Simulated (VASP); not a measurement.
Level of theory: r2SCAN meta-GGA, VASP's PBE PAW potentials (set 64) (plane waves; VASP).

Input for VASP

File KPOINTS:
```
Automatic mesh
0
Gamma
 8 8 8
```

INCAR:
```
# general
SYSTEM  = NbSb
PREC    = Accurate
ENCUT   = 400
LREAL   = .FALSE.
LASPH   = .TRUE.

# electronic loop
EDIFF   = 1E-6
NELM    = 100
ALGO    = Normal
LMAXMIX = 4
LMIXTAU = .TRUE.

# smearing
ISMEAR  = 1
SIGMA   = 0.1

# functional
METAGGA = R2SCAN

# ions
IBRION  = 2
NSW     = 60
ISIF    = 3
EDIFFG  = -0.01

# output
LWAVE   = .FALSE.
LCHARG  = .FALSE.
```

### POSCAR
```
NbSb
1.0
  0.0000000000   3.4987430000   3.4987430000
  3.4987430000   0.0000000000   3.4987430000
  3.4987430000   3.4987430000   0.0000000000
Nb Sb
1 1
Direct
  0.0000000000   0.0000000000   0.0000000000
  0.2500000000   0.2500000000   0.2500000000
```

POTCAR, in this order: Nb_sv Sb (PBE.64 set). Program: vasp_std.

Output

**OUTCAR**
```
 ion  position               nearest neighbor table
   1  0.000  0.000  0.000-   2 3.03   2 3.03   2 3.03   2 3.03
   2  0.250  0.250  0.250-   1 3.03   1 3.03   1 3.03   1 3.03
  LATTYP: Found a face centered cubic cell.
 ALAT       =     6.9974860000
 Subroutine PRICEL returns:
 Original cell was already a primitive cell.
 Subroutine GETGRP returns: Found 24 space group operations
The static configuration has the point symmetry T_d .
The dynamic configuration has the point symmetry T_d .
 Subroutine INISYM returns: Found 24 space group operations
 Subroutine IBZKPT returns following result:
 Found     29 irreducible k-points:

 Following reciprocal coordinates:
            Coordinates               Weight
  0.000000  0.000000  0.000000      1.000000
  0.125000  0.000000  0.000000      8.000000
  0.250000  0.000000  0.000000      8.000000
  0.375000  0.000000  0.000000      8.000000
  0.500000  0.000000  0.000000      4.000000
  0.125000  0.125000  0.000000      6.000000
  0.250000  0.125000  0.000000     24.000000
  0.375000  0.125000  0.000000     24.000000
  0.500000  0.125000  0.000000     24.000000
 -0.375000  0.125000  0.000000     24.000000
 -0.250000  0.125000  0.000000     24.000000
 -0.125000  0.125000  0.000000     12.000000
  0.250000  0.250000  0.000000      6.000000
  0.375000  0.250000  0.000000     24.000000
  0.500000  0.250000  0.000000     24.000000
 -0.375000  0.250000  0.000000     24.000000
 -0.250000  0.250000  0.000000     12.000000
  0.375000  0.375000  0.000000      6.000000
  0.500000  0.375000  0.000000     24.000000
 -0.375000  0.375000  0.000000     12.000000
  0.500000  0.500000  0.000000      3.000000
  0.375000  0.250000  0.125000     24.000000
  0.500000  0.250000  0.125000     48.000000
 -0.375000  0.250000  0.125000     24.000000
  0.500000  0.375000  0.125000     24.000000
 -0.375000  0.375000  0.125000     48.000000
 -0.250000  0.375000  0.125000     24.000000
 -0.375000  0.500000  0.125000     12.000000
 -0.250000  0.500000  0.250000      6.000000
   k-points           NKPTS =     29   k-points in BZ     NKDIM =     29   number of bands    NBANDS=     13
   number of dos      NEDOS =    301   number of ions     NIONS =      2
   total plane-waves  NPLWV =  32768
   dimension x,y,z NGX =    32 NGY =   32 NGZ =   32
   dimension x,y,z NGXF=    64 NGYF=   64 NGZF=   64
   ions per type =               1   1
   PREC   = accura    normal or accurate (medium, high low for compatibility)
   ISTART =      0    job   : 0-new  1-cont  2-samecut
   ICHARG =      2    charge: 1-file 2-atom 10-const
   ISPIN  =      1    spin polarized calculation?
   LNONCOLLINEAR =      F non collinear calculations
   LSORBIT =      F    spin-orbit coupling
   INIWAV =      1    electr: 0-lowe 1-rand  2-diag
   ENCUT  =  400.0 eV  29.40 Ry    5.42 a.u.   8.07  8.07  8.07*2*pi/ulx,y,z
   NELM   =    100;   NELMIN=  2; NELMDL= -5     # of ELM steps
   EDIFF  = 0.1E-05   stopping-criterion for ELM
   LREAL  =      F    real-space projection
   NLSPLINE    = F    spline interpolate recip. space projectors
   LMAXMIX     =    4 max onsite mixed and CHGCAR
   VOSKOWN=      0    Vosko Wilk Nusair interpolation
   EDIFFG = -.1E-01   stopping-criterion for IOM
   NSW    =     60    number of steps for IOM
   NBLOCK =      1;   KBLOCK =     60    inner block; outer block
   IBRION =      2    ionic relax: 0-MD 1-quasi-New 2-CG
   NFREE  =      1    steps in history (QN), initial steepest desc. (CG)
   ISIF   =      3    stress and relaxation
   ISYM   =      2    0-nonsym 1-usesym 2-fastsym
   TEIN   =    0.0    initial temperature
   TEBEG  =    0.0;   TEEND  =   0.0 temperature during run
   SMASS  =  -3.00    Nose mass-parameter (am)
...
```

OSZICAR:
```
...
DAV:   1     0.376942520284E+02    0.37694E+02   -0.76759E+03   946   0.993E+02
DAV:   2    -0.486350318467E+02   -0.86329E+02   -0.84214E+02   944   0.279E+02
DAV:   3    -0.549119094104E+02   -0.62769E+01   -0.60891E+01  1268   0.571E+01
DAV:   4    -0.552748397897E+02   -0.36293E+00   -0.35765E+00  1145   0.138E+01
DAV:   5    -0.552989894516E+02   -0.24150E-01   -0.23956E-01  1281   0.285E+00    0.636E+00
DAV:   6    -0.486387511323E+02    0.66602E+01   -0.78360E+00  1231   0.280E+01    0.260E+00
DAV:   7    -0.476309161092E+02    0.10078E+01   -0.15874E+00  1005   0.891E+00    0.205E+00
DAV:   8    -0.476613397152E+02   -0.30424E-01   -0.12926E-01  1007   0.297E+00    0.110E+00
DAV:   9    -0.474373872148E+02    0.22395E+00   -0.46592E-01   935   0.503E+00    0.574E-01
DAV:  10    -0.476505302259E+02   -0.21314E+00   -0.14893E-01   834   0.364E+00    0.247E-01
DAV:  11    -0.476628958933E+02   -0.12366E-01   -0.98737E-03  1203   0.809E-01    0.201E-01
DAV:  12    -0.476336381920E+02    0.29258E-01   -0.33390E-02   799   0.128E+00    0.107E-01
DAV:  13    -0.476623782184E+02   -0.28740E-01   -0.10448E-02   774   0.761E-01    0.894E-02
DAV:  14    -0.476682290594E+02   -0.58508E-02   -0.58498E-03   879   0.599E-01    0.485E-02
DAV:  15    -0.476687795678E+02   -0.55051E-03   -0.34284E-04   927   0.162E-01    0.376E-02
DAV:  16    -0.476683311588E+02    0.44841E-03   -0.26916E-04   971   0.126E-01    0.191E-02
DAV:  17    -0.476688137504E+02   -0.48259E-03   -0.17604E-04   844   0.115E-01    0.150E-02
DAV:  18    -0.476688667903E+02   -0.53040E-04   -0.28810E-05   997   0.506E-02    0.674E-03
DAV:  19    -0.476688466331E+02    0.20157E-04   -0.52342E-06   960   0.195E-02    0.968E-03
DAV:  20    -0.476688737840E+02   -0.27151E-04   -0.95444E-06   865   0.259E-02    0.385E-03
DAV:  21    -0.476688774969E+02   -0.37129E-05   -0.19510E-06   810   0.122E-02    0.209E-03
DAV:  22    -0.476688773728E+02    0.12409E-06   -0.37155E-07   437   0.546E-03
   1 F= -.47668877E+02 E0= -.47668579E+02  d E =-.476689E+02
       N       E                     dE             d eps       ncg     rms          rms(c)
DAV:   1    -0.901254789861E+02   -0.42457E+02   -0.11780E+03   794   0.474E+02    0.484E+01
DAV:   2    -0.525504106568E+02    0.37575E+02   -0.72390E+01   904   0.117E+02    0.164E+01
DAV:   3    -0.482860192245E+02    0.42644E+01   -0.49345E+01  1398   0.683E+01    0.132E+01
DAV:   4    -0.482365538431E+02    0.49465E-01   -0.12645E+01  1201   0.361E+01    0.463E+00
DAV:   5    -0.484274581471E+02   -0.19090E+00   -0.15028E+00  1224   0.107E+01    0.277E+00
DAV:   6    -0.483425749611E+02    0.84883E-01   -0.87047E-01  1166   0.932E+00    0.125E+00
DAV:   7    -0.484074119361E+02   -0.64837E-01   -0.11469E+00  1388   0.988E+00    0.158E+00
DAV:   8    -0.484416605289E+02   -0.34249E-01   -0.67942E-02   909   0.241E+00    0.146E+00
DAV:   9    -0.484297569407E+02    0.11904E-01   -0.29918E-02   978   0.158E+00    0.560E-01
DAV:  10    -0.484288290564E+02    0.92788E-03   -0.52619E-02  1256   0.228E+00    0.334E-01
DAV:  11    -0.484294378453E+02   -0.60879E-03   -0.21294E-03   909   0.509E-01    0.277E-01
DAV:  12    -0.484294365145E+02    0.13308E-05   -0.12936E-04  1330   0.130E-01    0.233E-01
DAV:  13    -0.484293962634E+02    0.40251E-04   -0.60784E-04  1157   0.258E-01    0.608E-02
DAV:  14    -0.484294030432E+02   -0.67798E-05   -0.71383E-05   970   0.114E-01    0.122E-02
DAV:  15    -0.484294018015E+02    0.12417E-05   -0.62705E-06   971   0.301E-02    0.131E-02
DAV:  16    -0.484294044663E+02   -0.26648E-05   -0.13192E-06   581   0.179E-02    0.816E-03
DAV:  17    -0.484294049207E+02   -0.45445E-06   -0.60564E-07   427   0.127E-02
   2 F= -.48429405E+02 E0= -.48428583E+02  d E =-.760528E+00
       N       E                     dE             d eps       ncg     rms          rms(c)
DAV:   1    -0.535023501956E+02   -0.50729E+01   -0.13051E+02   919   0.167E+02    0.129E+01
DAV:   2    -0.496866471206E+02    0.38157E+01   -0.37147E+01  1217   0.681E+01    0.602E+00
DAV:   3    -0.489394425834E+02    0.74720E+00   -0.13633E+00   883   0.909E+00    0.343E+00
DAV:   4    -0.486850965533E+02    0.25435E+00   -0.18958E+00  1087   0.930E+00    0.159E+00
DAV:   5    -0.488321362656E+02   -0.14704E+00   -0.30205E-01   962   0.528E+00    0.110E+00
DAV:   6    -0.487035004670E+02    0.12864E+00   -0.11704E-01   789   0.324E+00    0.862E-01
DAV:   7    -0.488617247831E+02   -0.15822E+00   -0.12012E-01   836   0.339E+00    0.184E-01
DAV:   8    -0.488688244210E+02   -0.70996E-02   -0.24858E-02  1472   0.137E+00    0.237E-01
DAV:   9    -0.488670564453E+02    0.17680E-02   -0.12035E-03   794   0.392E-01    0.320E-01
DAV:  10    -0.488683309456E+02   -0.12745E-02   -0.20893E-03   890   0.514E-01    0.720E-02
DAV:  11    -0.488692383628E+02   -0.90742E-03   -0.43267E-04   932   0.247E-01    0.420E-02
DAV:  12    -0.488692187372E+02    0.19626E-04   -0.35022E-05  1157   0.557E-02    0.308E-02
DAV:  13    -0.488692791695E+02   -0.60432E-04   -0.37618E-05   938   0.644E-02    0.985E-03
DAV:  14    -0.488692922285E+02   -0.13059E-04   -0.70206E-06   992   0.283E-02    0.339E-03
DAV:  15    -0.488692932433E+02   -0.10147E-05   -0.18500E-06   600   0.127E-02    0.509E-03
DAV:  16    -0.488692922714E+02    0.97186E-06   -0.74047E-07   412   0.129E-02
   3 F= -.48869292E+02 E0= -.48868554E+02  d E =-.120041E+01
       N       E                     dE             d eps       ncg     rms          rms(c)
DAV:   1    -0.488771422633E+02   -0.78490E-02   -0.22102E-01   909   0.677E+00    0.560E-01
DAV:   2    -0.488701650436E+02    0.69772E-02   -0.35458E-02  1062   0.225E+00    0.215E-01
DAV:   3    -0.488695442363E+02    0.62081E-03   -0.15765E-03  1034   0.387E-01    0.101E-01
DAV:   4    -0.488692917857E+02    0.25245E-03   -0.18310E-03  1340   0.319E-01    0.602E-02
DAV:   5    -0.488694806144E+02   -0.18883E-03   -0.25188E-04   929   0.147E-01    0.434E-02
DAV:   6    -0.488694591878E+02    0.21427E-04   -0.84957E-05   889   0.841E-02    0.261E-02
DAV:   7    -0.488695425038E+02   -0.83316E-04   -0.85963E-05  1340   0.819E-02    0.435E-03
DAV:   8    -0.488695555081E+02   -0.13004E-04   -0.85568E-06   889   0.298E-02    0.342E-03
DAV:   9    -0.488695560672E+02   -0.55901E-06   -0.56897E-07   535   0.950E-03
   4 F= -.48869556E+02 E0= -.48868812E+02  d E =-.120068E+01
       N       E                     dE             d eps       ncg     rms          rms(c)
DAV:   1    -0.488719449208E+02   -0.23894E-02   -0.68971E-02   909   0.378E+00    0.311E-01
DAV:   2    -0.488697871399E+02    0.21578E-02   -0.11412E-02  1096   0.127E+00    0.121E-01
DAV:   3    -0.488695942118E+02    0.19293E-03   -0.46925E-04  1009   0.207E-01    0.570E-02
DAV:   4    -0.488695062190E+02    0.87993E-04   -0.58727E-04  1308   0.185E-01    0.338E-02
DAV:   5    -0.488695641629E+02   -0.57944E-04   -0.74836E-05   919   0.811E-02    0.248E-02
DAV:   6    -0.488695492917E+02    0.14871E-04   -0.22053E-05   879   0.438E-02    0.161E-02
DAV:   7    -0.488695697509E+02   -0.20459E-04   -0.30103E-05  1284   0.492E-02    0.292E-03
DAV:   8    -0.488695724954E+02   -0.27444E-05   -0.26444E-06   819   0.179E-02    0.225E-03
DAV:   9    -0.488695727277E+02   -0.23234E-06   -0.24038E-07   392   0.578E-03
   5 F= -.48869573E+02 E0= -.48868832E+02  d E =-.166605E-04
       N       E                     dE             d eps       ncg     rms          rms(c)
DAV:   1    -0.488701232229E+02   -0.55073E-03   -0.14890E-02   909   0.176E+00    0.145E-01
DAV:   2    -0.488696531138E+02    0.47011E-03   -0.24177E-03  1080   0.587E-01    0.556E-02
DAV:   3    -0.488696118856E+02    0.41228E-04   -0.10518E-04  1029   0.997E-02    0.262E-02
DAV:   4    -0.488695954545E+02    0.16431E-04   -0.12447E-04  1332   0.845E-02    0.157E-02
DAV:   5    -0.488696097699E+02   -0.14315E-04   -0.17382E-05   919   0.392E-02    0.113E-02
DAV:   6    -0.488696093440E+02    0.42590E-06   -0.50565E-06   879   0.210E-02
   6 F= -.48869609E+02 E0= -.48868866E+02  d E =-.532768E-04
```

**OUTCAR**
```
------------------------ aborting loop because EDIFF is reached ----------------------------------------
  FORCE on cell =-STRESS in cart. coord.  units (eV):
  Direction    XX          YY          ZZ          XY          YZ          ZX
  --------------------------------------------------------------------------------------
  Total       -0.0129203     -0.0129203     -0.0129203      0.0000000     -0.0000000     -0.0000000
  in kB       -0.3364206     -0.3364206     -0.3364206      0.0000000     -0.0000000     -0.0000000
  external PRESSURE =      -0.3364206 kB  Pullay stress =       0.0000000 kB
  volume of cell :       61.53
      direct lattice vectors                 reciprocal lattice vectors
    -0.000000000  3.133457175  3.133457175    -0.159568161  0.159568161  0.159568161
     3.133457175 -0.000000000  3.133457175     0.159568161 -0.159568161  0.159568161
     3.133457175  3.133457175  0.000000000     0.159568161  0.159568161 -0.159568161
 POSITION                                       TOTAL-FORCE (eV/Angst)
 -----------------------------------------------------------------------------------
      3.13346      3.13346      0.00000         0.000000     -0.000000      0.000000
      1.56673      1.56673      1.56673        -0.000000      0.000000     -0.000000
 -----------------------------------------------------------------------------------
    total drift:                                0.000000      0.000000      0.000000
  FREE ENERGIE OF THE ION-ELECTRON SYSTEM (eV)
  ---------------------------------------------------
  free  energy   TOTEN  =       -48.8696093440 eV

  energy  without entropy=      -48.8673804770  energy(sigma->0) =      -48.86886639

 reached required accuracy - stopping structural energy minimisation
```
(Selected blocks of OUTCAR.)

### CONTCAR
```
NbSb
   1.00000000000000
    -0.0000000000000000    3.1334571746535693    3.1334571746535693
     3.1334571746535693   -0.0000000000000000    3.1334571746535693
     3.1334571746535693    3.1334571746535693    0.0000000000000000
  Nb              Sb
     1     1
Direct
     0.0000000000000000    0.0000000000000000    1.0000000000000000
     0.2500000000000000    0.2500000000000000    0.2500000000000000
```

Energy and stress use the plane-wave basis of the starting cell.

The structure was generated: NbSb was put into the zinc blende type (F-43m), which need not be its known phase. This run relaxes it. Symmetry was kept, so distortions that lower it aren't found.
